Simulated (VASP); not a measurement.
Calculation: PBE GGA, VASP's PBE PAW potentials (set 64) (plane waves; VASP 6.6.1).

VASP input:

KPOINTS:
```
Automatic mesh
0
Gamma
6 6 6
0 0 0
```

**INCAR**
```
SYSTEM=CsPbCl3
PREC=Accurate; ENCUT=300; LREAL=.FALSE.
LASPH=.TRUE.
EDIFF=1E-6; NELM=100; ALGO=Normal
LMAXMIX=4
ISMEAR=0; SIGMA=0.01
GGA=PE
ISIF=2
LWAVE=.FALSE.; LCHARG=.FALSE.
```

**POSCAR**
```
CsPbCl3
1
    5.6423530000     0.0000000000     0.0000000000
    0.0000000000     5.6423530000     0.0000000000
    0.0000000000     0.0000000000     5.6423530000
Cs Pb Cl
1 1 3
Direct
  0.0000000000   0.0000000000   0.0000000000
  0.5000000000   0.5000000000   0.5000000000
  0.0000000000   0.5000000000   0.5000000000
  0.5000000000   0.0000000000   0.5000000000
  0.5000000000   0.5000000000   0.0000000000
```

POTCAR, in this order: Cs_sv Pb_d Cl (PBE.64 set). Program: vasp_std.

Output

### OSZICAR
```
       N       E                     dE             d eps       ncg     rms          rms(c)
DAV:   1     0.339773348828E+03    0.33977E+03   -0.14799E+04  1040   0.102E+03
DAV:   2     0.170789031461E+02   -0.32269E+03   -0.31616E+03  1350   0.298E+02
DAV:   3    -0.172704129933E+02   -0.34349E+02   -0.34212E+02  1208   0.109E+02
DAV:   4    -0.183877857012E+02   -0.11174E+01   -0.11155E+01  1488   0.260E+01
DAV:   5    -0.184104764734E+02   -0.22691E-01   -0.22678E-01  1308   0.263E+00    0.533E+00
DAV:   6    -0.175562928550E+02    0.85418E+00   -0.18682E+00  1474   0.141E+01    0.357E+00
DAV:   7    -0.175149488195E+02    0.41344E-01   -0.67605E-01  1550   0.492E+00    0.194E+00
DAV:   8    -0.175289705061E+02   -0.14022E-01   -0.89104E-02  1458   0.253E+00    0.289E-01
DAV:   9    -0.175266652038E+02    0.23053E-02   -0.24929E-02  1542   0.124E+00    0.133E-01
DAV:  10    -0.175273199744E+02   -0.65477E-03   -0.25149E-03  1264   0.323E-01    0.349E-02
DAV:  11    -0.175273874388E+02   -0.67464E-04   -0.17273E-04  1308   0.101E-01    0.130E-02
DAV:  12    -0.175273896491E+02   -0.22103E-05   -0.31618E-05  1310   0.721E-02    0.691E-03
DAV:  13    -0.175273888011E+02    0.84804E-06   -0.40203E-06  1212   0.118E-02
   1 F= -.17527389E+02 E0= -.17527389E+02  d E =-.131672E-19
```

OUTCAR:
```
------------------------ aborting loop because EDIFF is reached ----------------------------------------
  FORCE on cell =-STRESS in cart. coord.  units (eV):
  Direction    XX          YY          ZZ          XY          YZ          ZX
  --------------------------------------------------------------------------------------
  Total        0.9810067      0.9810067      0.9810067      0.0000000     -0.0000000      0.0000000
  in kB        8.7498737      8.7498737      8.7498737      0.0000000     -0.0000000      0.0000000
  external PRESSURE =       8.7498737 kB  Pullay stress =       0.0000000 kB
  volume of cell :      179.63
      direct lattice vectors                 reciprocal lattice vectors
     5.642353000  0.000000000  0.000000000     0.177231024  0.000000000  0.000000000
     0.000000000  5.642353000  0.000000000     0.000000000  0.177231024  0.000000000
     0.000000000  0.000000000  5.642353000     0.000000000  0.000000000  0.177231024
 POSITION                                       TOTAL-FORCE (eV/Angst)
 -----------------------------------------------------------------------------------
      0.00000      0.00000      0.00000         0.000000      0.000000      0.000000
      2.82118      2.82118      2.82118         0.000000      0.000000      0.000000
      0.00000      2.82118      2.82118         0.000000      0.000000      0.000000
      2.82118      0.00000      2.82118         0.000000      0.000000      0.000000
      2.82118      2.82118      0.00000         0.000000      0.000000      0.000000
 -----------------------------------------------------------------------------------
    total drift:                                0.000000     -0.000000     -0.000000
  FREE ENERGIE OF THE ION-ELECTRON SYSTEM (eV)
  ---------------------------------------------------
  free  energy   TOTEN  =       -17.5273888011 eV

  energy  without entropy=      -17.5273888011  energy(sigma->0) =      -17.52738880
```
(Selected blocks of OUTCAR.)

At this cut-off the stress carries a Pulay error, which pulls relaxed volumes low.

The structure is the cubic perovskite (Pm-3m) from a computed database's CsPbCl3 entry, with its cell rescaled and not relaxed at this level, so the pressure is not that of an equilibrium cell. CsPbCl3 takes this cubic form at high temperature and distorts on cooling. The forces vanish by symmetry, which doesn't show that the structure is stable.
